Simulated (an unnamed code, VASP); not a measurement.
# Cross-check of AlN between VASP and the unnamed code

One calculation is typed for both programs; each brings its own data sets. How far apart do they land? The cell is generated by rule, not measured, and may not be a known phase. The structure shown is the end of the unnamed-code relaxation below.

Main program and level: unnamed code; plane waves, with VASP 6.6.1 beside it; PBE.

The structure was built from a prototype and need not be the compound's stable phase.

### Step 1. Set-up

The structure is tetragonal, space group I-4m2 (No. 119). Conventional cell: a = 3.217 Å, b = 3.217 Å, c = 4.234 Å, α = 90.00°, β = 90.00°, γ = 90.00°. Al has 4 N at 1.93 Å nearest. Nearest to N lie 4 Al at 1.93 Å. Farther neighbours and most contacts between anions are not listed.

### Step 2. The unnamed code: relaxation, PBE

The unnamed code runs on its default PAW (the set named soft_2) files.

This run makes the geometry at which the two programs are then compared.

Contents of input.yaml:

```yaml
crystal:
  lattice:
    - [3.2173358544, 0.0, 0.0]
    - [0.0, 3.2173358544, 0.0]
    - [0.0, 0.0, 4.295]
  atoms:
    - { symbol: Al, position: [0.0, 0.0, 0.0] }
    - { symbol: "N", position: [0.5, 0.0, 0.25] }
    - { symbol: Al, position: [0.5, 0.5, 0.5] }
    - { symbol: "N", position: [0.0, 0.5, 0.75] }
kpoints:
  mp_grid: { grid: [8, 8, 6] }
scf:
  occupations: { method: fixed }
  max_iter: 120
hamiltonian:
  xc: pbe
output: {}
relax:
  f_tol: 0.01
  max_steps: 40
  cell: { fix: [a, b, angles] }
```

The run is started by

```console
> dft run input.yaml --threads 8 --pin off --max-ram 20480MiB --backend cpu --events-out ev --progress --plain --runs-dir out
```

Numbers of over 12 decimals in the logs are rounded to 6 here.

What it wrote:

```text
Engine: dft, aarch64-unknown-linux-gnu
Pseudopotentials: kind: paw
Pseudopotential: Al, paw, valence charge 3, recommended cutoff 420 eV (normal), Al.paw
Pseudopotential: N, paw, valence charge 5, recommended cutoff 420 eV (normal), N.paw
Functional definition: PBE
  parameter kappa = 0.804
  parameter beta = 0.066725
  exchange = pbe_x(kappa = kappa, mu = beta*pi^2/3)
  correlation = pbe_c(beta = beta)
Crystal: 4 atoms, lattice volume = 44.459 Å³
Basis set: ecut = 420 eV, 855 PW (Γ), exchange–correlation on 48×48×60 points (8 copies of the dense FFT grid, shifted against one another)
Bands: 12, of which v1, the nominal top of the filled ones, is band 8 counted from 1 (7 counted from 0)
Symmetry: 16 space group operations
Space group: I-4m2 (ITA 119), of the structure as read, at distance tolerance 3.5e-5 Å
k-points: 60 of 384 (time reversal used)
Non-local potential: Al, projectors of the file, l = 0: 2, l = 1: 2, l = 2: 1
Non-local potential: N, projectors of the file, l = 0: 2, l = 1: 2, l = 2: 1
PAW form: soft (Blöchl's): semilocal exchange-correlation on the pseudo side does not see the compensation charge
PAW one-centre angular grid: Al, 110 points (default); XC on 64 Gauss nodes
PAW one-centre angular grid: N, 110 points (default); XC on 64 Gauss nodes
Initial density: superposition of atomic densities (neutral atoms: chi_scale 0, normalization atom), corrected by the library's trained network
Initial wavefunctions: pseudopotential atomic-orbital guess
Functional: x = pbe(κ = 0.804, μ = 0.219515), c = pbe(β = 0.066725)
SCF iter   1: F=—  HF=-1848.342754 eV  |F-HF|=—  |Δ(HF+E_count)|=         —  Δρ=6.87e-4  dr2=9.47e-5  ethr=1.77e-3  ⟨swp⟩=4.9  Hψ=3953  notcnv=0  defer=77
preconditioner: auto → none  [insulator: Δε(μ)=3.015 eV  Ē_g=12.648 eV  n_scr=6 (ndim 8)  ℏωp=22.3 eV  f_vac=0.000  ε∞_Penn≈4.1]
SCF iter   2: F=—  HF=-1848.343093 eV  |F-HF|=—  |Δ(HF+E_count)|=   3.40e-4  Δρ=3.37e-4  dr2=2.01e-5  ethr=5.92e-7  ⟨swp⟩=2.3  Hψ=1768  notcnv=0  defer=120
SCF iter   3: F=—  HF=-1848.343163 eV  |F-HF|=—  |Δ(HF+E_count)|=   6.99e-5  Δρ=3.13e-5  dr2=1.99e-7  ethr=1.26e-7  ⟨swp⟩=2.3  Hψ=1212  notcnv=0  defer=120
iter 4 did not close the SCF: its close was put off for the readings that it lacked (scf_convergence_deferred on its scf_iter line)
SCF iter   4: F=-1848.343164 eV  HF=-1848.343164 eV  |F-HF|=2.02e-9  |Δ(HF+E_count)|=   2.52e-7  Δρ=1.27e-5  dr2=2.96e-8  ethr=1.25e-9  ⟨swp⟩=2.7  Hψ=1253  notcnv=0  defer=120
iter 5 did not close the SCF: its close was put off for the readings that it lacked (scf_convergence_deferred on its scf_iter line)
SCF iter   5: F=-1848.343164 eV  HF=-1848.343164 eV  |F-HF|=2.68e-8  |Δ(HF+E_count)|=   1.49e-8  Δρ=8.36e-6  dr2=3.27e-8  ethr=1.85e-10  ⟨swp⟩=2.0  Hψ=1196  notcnv=0  defer=120
SCF iter   6: F=-1848.343164 eV  HF=-1848.343164 eV  |F-HF|=6.43e-11  |Δ(HF+E_count)|=   9.26e-9  Δρ=5.88e-7  dr2=5.96e-11  ethr=1.85e-10  ⟨swp⟩=1.9  Hψ=2377  notcnv=0
SCF 1 converged in 6 iterations: F = -1848.343164 eV  dr2 = 5.96e-11
  greatest PAW one-centre occupation: 0.785 electrons in one spin orbital (limit 2), on the N atom at site 3 (counted from 0), in its partial waves of l = 0
relax step   1: F+E_penalty+E_count = -1848.34316355 eV  Δ(F+E_penalty+E_count) = +0.000e0 eV  max|allowed force component| = 6.939e-17 eV/Å  Δτ_max = 0.0000 Å  P = -7.476 GPa  Ω = 44.459 Å³  fix = [a, b, alpha, beta, gamma]  reactions: a -9.687, b -9.687 GPa  (6 SCF iters, dr2 threshold 1.00e-7 eV, accepted)
[...]
relax step   3: F+E_penalty+E_count = -1848.35076725 eV  Δ(F+E_penalty+E_count) = -1.994e-3 eV  max|allowed force component| = 1.769e-16 eV/Å  Δτ_max = 0.0000 Å  P = -5.244 GPa  Ω = 43.852 Å³  energy of the carried Pulay correction = +1.815e-3 eV  fix = [a, b, alpha, beta, gamma]  reactions: a -7.864, b -7.864 GPa  (4 SCF iters, dr2 threshold 4.00e-7 eV, accepted)
[...]
relax step   4: F+E_penalty+E_count = -1848.34920150 eV  Δ(F+E_penalty+E_count) = +1.566e-3 eV  max|allowed force component| = 1.639e-16 eV/Å  Δτ_max = 0.0000 Å  P = -5.307 GPa  Ω = 43.852 Å³  fix = [a, b, alpha, beta, gamma]  reactions: a -7.904, b -7.904 GPa  stress off target by 1.13e-1 GPa on what of the cell is left free  SCF on the basis re-selected at this cell (its energy is not comparable with the rows above)  (5 SCF iters)
[...]
relax step   5: F+E_penalty+E_count = -1848.34927690 eV  Δ(F+E_penalty+E_count) = -7.541e-5 eV  max|allowed force component| = 1.492e-16 eV/Å  Δτ_max = 0.0000 Å  P = -5.223 GPa  Ω = 43.830 Å³  energy of the carried Pulay correction = +6.744e-5 eV  fix = [a, b, alpha, beta, gamma]  reactions: a -7.834, b -7.834 GPa  (4 SCF iters, dr2 threshold 3.20e-8 eV, accepted)
[...]
relax step   6: F+E_penalty+E_count = -1848.34917963 eV  Δ(F+E_penalty+E_count) = +9.727e-5 eV  max|allowed force component| = 1.110e-16 eV/Å  Δτ_max = 0.0000 Å  P = -5.224 GPa  Ω = 43.830 Å³  fix = [a, b, alpha, beta, gamma]  reactions: a -7.835, b -7.835 GPa  stress off target by 4.13e-3 GPa on what of the cell is left free  SCF on the basis re-selected at this cell (its energy is not comparable with the rows above)  (4 SCF iters)
basis re-selected at this cell: Δ(F+E_penalty+E_count) = +9.727e-5 eV, ΔP = -0.001 GPa vs the last step (what re-selecting the basis moved, of the pressure what is left beyond the Pulay correction that the steps carried, after the strain that the cell walked since its last selection, with what the two solves' SCF thresholds leave and, on support functions, any second-order correction that the steps lacked; it is no m [...]
SCF converged after 4 iterations
Free energy (F): -1848.349180 eV
Harris-Foulkes:  -1848.349180 eV  (|F-HF|=5.25e-11)
Internal energy: -1848.349180 eV  (E = F + TS)
E sigma→0 (E₀):  -1848.349180 eV
Fermi energy:    6.645641 eV
--- Per-component energies (eV) ---
  E_band       = 24.152716
  E_kinetic    = 314.440771
  E_local      = -453.986186  (includes V_loc(G=0)·N_el)
  E_nonlocal   = 110.098069
  E_hartree    = 156.840638
  E_xc         = -202.366643
  E_vxc        = -214.229709  (∫ρ·V_xc dr)
  E_paw        = -1189.670646  (= ΣΔE_a)
  E_vpaw       = -45.851783  (= ΣTr[D̂ρ^β])
  E_aug_tail   = 0.000193  (compensation charges beyond the density's cutoff)
  E_ewald      = -583.705376
  E_smearing   = -0.000000  (= −TS)
  E_closure    = -0.000000  (closes the sum)
  Σ components = -1848.349180   (vs F -1848.349180, Δ=0.00e0)
--- Forces (eV/Å), atoms counted from 1 ---
  atom   1  Al    -0.00000000    -0.00000000    -0.00000000
  atom   2  N     -0.00000000     0.00000000     0.00000000
  atom   3  Al    -0.00000000    -0.00000000    -0.00000000
  atom   4  N     -0.00000000     0.00000000     0.00000000
  max |Σ_I F_I| component: 2.22e-16 eV/Å
--- Stress (GPa, compression-positive) ---
       -7.834626       0.000000      -0.000000
        0.000000      -7.834626       0.000000
       -0.000000       0.000000      -0.004125
  P = ⅓ Tr σ = -5.2245 GPa (-52.245 kbar)
--- Relaxed structure (4 steps of the walk, 4 accepted, 2 SCFs on fresh bases) ---
  F+E_penalty+E_count = -1848.34917963 eV   max|allowed force component| = 1.110e-16 eV/Å   (the final SCF, on the basis selected at the relaxed cell)
  cell:  # Å, volume = 43.8296 Å³
    - [3.2173358544, 0.0, 0]
    - [0.0, 3.2173358544, 0]
    - [0, 0, 4.234234]
  atoms:
    - { symbol: Al, position: [0, 0, 0] }
    - { symbol: N, position: [0.500000, 0, 0.25] }
    - { symbol: Al, position: [0.500000, 0.500000, 0.5] }
    - { symbol: N, position: [0, 0.500000, 0.750000] }
```

Wall time 1.9 s (8 threads of Arm Neoverse V2, shared host); peak memory 0.38 GiB.

The column dr2 measures how far the density is from self-consistency, as an energy; F and HF (Harris–Foulkes) agree once it is small.

### Step 3. VASP: single point, PBE

The same cell, functional and mesh now go to VASP, with its own data sets.

Lines of VASP's logs that name or quote its potential files are left out.

Contents of INCAR:

```
SYSTEM = AlN
PREC = Accurate
ENCUT = 600
EDIFF = 1E-06
NELM = 120
ISMEAR = 0
SIGMA = 0.01
LREAL = .FALSE.
ALGO = Normal
GGA = PE
NBANDS = 14
LORBIT = 11
LWAVE = .FALSE.
LCHARG = .FALSE.
ISIF = 2
LASPH = .TRUE.
GGA_COMPAT = .FALSE.
EFERMI = MIDGAP
```

Contents of POSCAR:

```
AlN
1.0
    3.2173358544      0.0000000000      0.0000000000
    0.0000000000      3.2173358544      0.0000000000
    0.0000000000      0.0000000000      4.2342344535
Al N
2 2
Direct
    0.0000000000      0.0000000000      0.0000000000
    0.5000000000      0.5000000000      0.5000000000
    0.5000000000      0.0000000000      0.2500000000
    0.0000000000      0.5000000000      0.7500000000
```

Contents of KPOINTS:

```
Automatic mesh
0
Gamma
8 8 6
0 0 0
```

PAW data sets: Al and N (PBE family, release 64).

The run is started by

```console
> mpirun -np 1 vasp_std
```

What it wrote:

```text
[banner, memory and clock lines left out]
running    1 mpi-ranks, on    1 nodes
 distrk:  each k-point on    1 cores,    1 groups
 distr:  one band on    1 cores,    1 groups

 POSCAR found type information on POSCAR AlN
 POSCAR found :  2 types and       4 ions
 LDA part: xc-table for (Slater+PW92), standard interpolation
 POSCAR, INCAR and KPOINTS ok, starting setup
 FFT: planning ... GRIDC
 FFT: planning ... GRID_SOFT
 FFT: planning ... GRID
 WAVECAR not read
 entering main loop
       N       E                     dE             d eps       ncg     rms          rms(c)
DAV:   1     0.506094430689E+02    0.50609E+02   -0.79321E+03  1688   0.112E+03
DAV:   2    -0.298341612278E+02   -0.80444E+02   -0.73399E+02  2370   0.223E+02
DAV:   3    -0.341543240068E+02   -0.43202E+01   -0.43013E+01  2292   0.544E+01
DAV:   4    -0.341879298833E+02   -0.33606E-01   -0.33602E-01  1860   0.528E+00
DAV:   5    -0.341883789508E+02   -0.44907E-03   -0.44904E-03  2292   0.606E-01    0.118E+01
DAV:   6    -0.295900889773E+02    0.45983E+01   -0.13281E+01  2118   0.281E+01    0.405E+00
DAV:   7    -0.296384572846E+02   -0.48368E-01   -0.82308E-01  1788   0.649E+00    0.283E+00
DAV:   8    -0.296301666896E+02    0.82906E-02   -0.91207E-02  1890   0.303E+00    0.663E-01
DAV:   9    -0.296227917551E+02    0.73749E-02   -0.22099E-02  2190   0.115E+00    0.270E-01
DAV:  10    -0.296233902351E+02   -0.59848E-03   -0.32165E-03  2028   0.413E-01    0.170E-01
DAV:  11    -0.296232358843E+02    0.15435E-03   -0.37459E-04  2052   0.154E-01    0.405E-02
DAV:  12    -0.296232365767E+02   -0.69244E-06   -0.16020E-05  2172   0.361E-02    0.882E-03
DAV:  13    -0.296232358501E+02    0.72658E-06   -0.82094E-06  2100   0.231E-02
   1 F= -.29623236E+02 E0= -.29623236E+02  d E =0.000000E+00
```

From OUTCAR (step 3):

```text
ion  position               nearest neighbor table
   1  0.000  0.000  0.000-   3 1.93   4 1.93   4 1.93   3 1.93   2 3.11   2 3.11   2 3.11   2 3.11
                             2 3.11   2 3.11   2 3.11   2 3.11
   2  0.500  0.500  0.500-   3 1.93   4 1.93   3 1.93   4 1.93   1 3.11   1 3.11   1 3.11   1 3.11
                             1 3.11   1 3.11   1 3.11   1 3.11
   3  0.500  0.000  0.250-   1 1.93   2 1.93   2 1.93   1 1.93
   4  0.000  0.500  0.750-   1 1.93   2 1.93   1 1.93   2 1.93

  LATTYP: Found a simple tetragonal cell.
 ALAT       =     3.2173358544
 C/A-ratio  =     1.3160685254

 Subroutine GETGRP returns: Found  8 space group operations
 (whereof  8 operations were pure point group operations)

The static configuration has the point symmetry D_2d.

 Found     60 irreducible k-points:

   k-points           NKPTS =     60   k-points in BZ     NKDIM =     60   number of bands    NBANDS=     14

   dimension x,y,z NGX =    28 NGY =   28 NGZ =   36
   dimension x,y,z NGXF=    56 NGYF=   56 NGZF=   72

   ENCUT  =  600.0 eV  44.10 Ry    6.64 a.u.   6.43  6.43  8.46*2*pi/ulx,y,z

   NELECT =      16.0000    total number of electrons

 k-points in reciprocal lattice and weights: Automatic mesh
   0.00000000  0.00000000  0.00000000       0.003
   0.12500000  0.00000000  0.00000000       0.010
   0.25000000  0.00000000  0.00000000       0.010
   0.37500000  0.00000000  0.00000000       0.010
   0.50000000  0.00000000  0.00000000       0.005
   0.12500000  0.12500000  0.00000000       0.010
   0.25000000  0.12500000  0.00000000       0.021
   0.37500000  0.12500000  0.00000000       0.021
   0.50000000  0.12500000  0.00000000       0.010
[...]
0.50000000  0.37500000  0.50000000       0.010
   0.50000000  0.50000000  0.50000000       0.003

 average (electrostatic) potential at core
       1 -72.3237       2 -72.3237       3 -60.4874       4 -60.4874

 E-fermi :   7.1722

 k-point     1 :       0.0000    0.0000    0.0000
  band No.  band energies     occupation
    ...
      4       3.4262      2.00000
      5       3.4262      2.00000
      6       5.4369      2.00000
      7       5.4369      2.00000
      8       5.6947      2.00000
      9       8.6498      0.00000
     10       9.2512      0.00000
     11      13.0748      0.00000
     12      17.5325      0.00000
     13      17.6309      0.00000
    ...

 k-point     2 :       0.1250    0.0000    0.0000
  band No.  band energies     occupation
    ...
      4       2.8750      2.00000
      5       3.5298      2.00000
      6       4.7113      2.00000
      7       5.4130      2.00000
      8       5.5303      2.00000
      9       9.1861      0.00000
     10       9.9320      0.00000
     11      13.5907      0.00000
     12      17.2321      0.00000
     13      17.7089      0.00000
    ...

 k-point     3 :       0.2500    0.0000    0.0000
  band No.  band energies     occupation
    ...
      4       2.0403      2.00000
      5       3.3825      2.00000
      6       3.8222      2.00000
      7       5.0443      2.00000
      8       5.3132      2.00000
      9      10.2618      0.00000
     10      11.1782      0.00000
     11      14.6063      0.00000
     12      16.4048      0.00000
     13      17.3289      0.00000
    ...

  Total       -2.2518216     -2.2518216     -0.0950867      0.0000000      0.0000000      0.0000000
  in kB      -82.3145968    -82.3145968     -3.4758620      0.0000000      0.0000000      0.0000000
  external PRESSURE =     -56.0350186 kB  Pullay stress =       0.0000000 kB

  energy-cutoff  :      600.00
  volume of cell :       43.83
      direct lattice vectors                 reciprocal lattice vectors
     3.217335854  0.000000000  0.000000000     0.310816168  0.000000000  0.000000000
     0.000000000  3.217335854  0.000000000     0.000000000  0.310816168  0.000000000
     0.000000000  0.000000000  4.234234454     0.000000000  0.000000000  0.236170201

 POSITION                                       TOTAL-FORCE (eV/Angst)
 -----------------------------------------------------------------------------------
      0.00000      0.00000      0.00000        -0.000000     -0.000000      0.000000
      1.60867      1.60867      2.11712         0.000000     -0.000000      0.000000
      1.60867      0.00000      1.05856        -0.000000      0.000000      0.000000
      0.00000      1.60867      3.17568        -0.000000      0.000000     -0.000000
 -----------------------------------------------------------------------------------
    total drift:                               -0.000000     -0.000000      0.000000

  FREE ENERGIE OF THE ION-ELECTRON SYSTEM (eV)
  ---------------------------------------------------
  free  energy   TOTEN  =       -29.6232358501 eV

  energy  without entropy=      -29.6232358501  energy(sigma->0) =      -29.62323585

 total charge
# of ion       s       p       d       tot
------------------------------------------
    1        0.363   0.418   0.000   0.781
    2        0.363   0.418   0.000   0.781
    3        1.218   2.588   0.000   3.806
    4        1.218   2.588   0.000   3.806
--------------------------------------------------
tot          3.162   6.013   0.000   9.175

[... 3 further parts left out ...]
```

The gap is read on the k-mesh alone, so it is an upper bound where the band edges lie off the mesh.

### Step 4. Side by side

Known differences besides the potentials themselves: fixed occupations in the unnamed code, narrow Gaussian smearing in VASP; the cutoff is 420 eV in the unnamed code and 600 eV in VASP; the unnamed code's pressure holds a Pulay correction, VASP's none. Total energies have different zeros and are not compared.

Compared:

```
              quantity  unnamed  VASP  difference
        pressure (GPa)   -5.22  -5.60       +0.38
gap on the k mesh (eV)   2.963  2.955      +0.008
```

A gap on the mesh is an upper bound, since the band edges may lie between its points.

### Step 5. Outcome

```
difference in gap on the k mesh (single point, PBE) : 0.0077 eV
```

What this shows: The difference in gap on the k mesh is 0.0077 eV (single point, PBE), within the 0.08 eV picked in this series as the mark of a large difference. Such differences can come from data sets, numerical settings and the points named under the comparisons, not from the functional's error against experiment.

[Lines on the potential files, build, host, timing and source positions are cut from VASP's logs without a mark.]

[Logs are printed without paths, hosts, clocks, repeated set-up lines and the standing remarks that a program may print on its own settings, such as how far it seeks lower states.]

[Hosts, paths, dates, database ids (printed as entryN), source tags and the programs' standing remarks are cut or masked in the printed files.]

[VASP runs that did not converge can be left out without a line of their own.]
